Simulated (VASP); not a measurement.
Method: PBEsol GGA, VASP's PBE PAW potentials (set 64) (plane waves; VASP 6.6.1).

A VASP calculation is set up with these files.

KPOINTS:
```
k-points along high-symmetry lines
15
Line-mode
Reciprocal
  0.000000   0.000000   0.000000 ! GAMMA
 -0.500000  -0.500000   0.000000 ! X

 -0.500000  -0.500000   0.000000 ! X
 -0.375000  -0.375000   0.250000 ! U

 -0.375000  -0.000000   0.375000 ! K
  0.000000   0.000000   0.000000 ! GAMMA

  0.000000   0.000000   0.000000 ! GAMMA
 -0.000000  -0.000000   0.500000 ! L

 -0.000000  -0.000000   0.500000 ! L
 -0.500000  -0.250000   0.250000 ! W

 -0.500000  -0.250000   0.250000 ! W
 -0.500000  -0.500000   0.000000 ! X
```

**INCAR**
```
SYSTEM = NbB
PREC = Accurate
ENCUT = 520
EDIFF = 1E-7
NELM = 100
ALGO = Normal
LREAL = .FALSE.
LASPH = .TRUE.
ISMEAR = 0
SIGMA = 0.05
GGA = PS
LMAXMIX = 4
LWAVE = .FALSE.
LCHARG = .FALSE.
LORBIT = 11
ICHARG = 11
```

File POSCAR:
```
NbB
1
   -0.0000000000     2.4766422585     2.4766422585
    2.4766422585    -0.0000000000     2.4766422585
    2.4766422585     2.4766422585    -0.0000000000
Nb B
1 1
Direct
  0.0000000000   0.0000000000   0.0000000000
  0.2500000000   0.2500000000   0.2500000000
```

POTCAR, in this order: Nb_sv B (PBE.64 set). Program: vasp_std. Read from the step before: CHGCAR.

The run wrote:

### OSZICAR
```
       N       E                     dE             d eps       ncg     rms          rms(c)
DAV:   1     0.133948117196E+03    0.13395E+03   -0.87316E+03  2168   0.131E+03
DAV:   2    -0.829481784968E+01   -0.14224E+03   -0.13580E+03  2556   0.438E+02
DAV:   3    -0.158904729878E+02   -0.75957E+01   -0.70224E+01  3264   0.798E+01
DAV:   4    -0.164040091462E+02   -0.51354E+00   -0.50805E+00  3236   0.202E+01
DAV:   5    -0.164214250469E+02   -0.17416E-01   -0.17396E-01  3432   0.323E+00
DAV:   6    -0.164216715032E+02   -0.24646E-03   -0.24642E-03  3080   0.334E-01
DAV:   7    -0.164216758514E+02   -0.43481E-05   -0.43485E-05  3228   0.396E-02
DAV:   8    -0.164216759761E+02   -0.12476E-06   -0.12380E-06  2944   0.593E-03
DAV:   9    -0.164216759791E+02   -0.30145E-08   -0.35948E-08  2048   0.103E-03
   1 F= -.16421676E+02 E0= -.16420150E+02  d E =-.305231E-02
```

### OUTCAR
```
 val. band max:        7.3986335477   @ k =  -0.2143  -0.2143   0.0000

 cond. band min:       7.4233477862   @ k =  -0.5000  -0.4464   0.0536



 k-point     1 :       0.0000    0.0000    0.0000
  band No.  band energies     occupation
      1     -47.4112      2.00000
      2     -23.4022      2.00000
      3     -23.4022      2.00000
      4     -23.4022      2.00000
      5      -1.1487      2.00000
      6       4.5927      2.00000
      7       4.5927      2.00000
      8       4.5927      2.00000
      9       8.5885      0.00000
     10       8.5885      0.00000
     11      13.7571      0.00000
     12      16.4349      0.00000

 k-point     2 :      -0.0357   -0.0357    0.0000
  band No.  band energies     occupation
      1     -47.4107      2.00000
      2     -23.4060      2.00000
      3     -23.4037      2.00000
      4     -23.4037      2.00000
      5      -1.1158      2.00000
      6       4.5643      2.00000
      7       4.6137      2.00000
      8       4.6137      2.00000
      9       8.5433      0.00000
     10       8.6020      0.00000
     11      13.8169      0.00000
     12      16.4287      0.00000

 k-point     3 :      -0.0714   -0.0714    0.0000
  band No.  band energies     occupation
      1     -47.4093      2.00000
      2     -23.4171      2.00000
      3     -23.4081      2.00000
      4     -23.4081      2.00000
      5      -1.0180      2.00000
      6       4.4823      2.00000
      7       4.6767      2.00000
      8       4.6767      2.00000
      9       8.4124      0.00000
     10       8.6420      0.00000
     11      13.9920      0.00000
     12      16.3942      0.00000

 k-point     4 :      -0.1071   -0.1071    0.0000
  band No.  band energies     occupation
      1     -47.4071      2.00000
      2     -23.4350      2.00000
      3     -23.4152      2.00000
      4     -23.4152      2.00000
      5      -0.8587      2.00000
      6       4.3557      2.00000
      7       4.7813      2.00000
...
```

The density is held fixed in this step, so its total energy and stress have no physical meaning. The crystal is a metal in this run: band 9 is filled at some k-points and empty at others, so the "val. band max" and "cond. band min" lines don't mark a band gap.

The structure was generated: NbB was put into the zinc blende type (F-43m), which need not be its known phase. It was relaxed first, which changed the volume by -35 %.
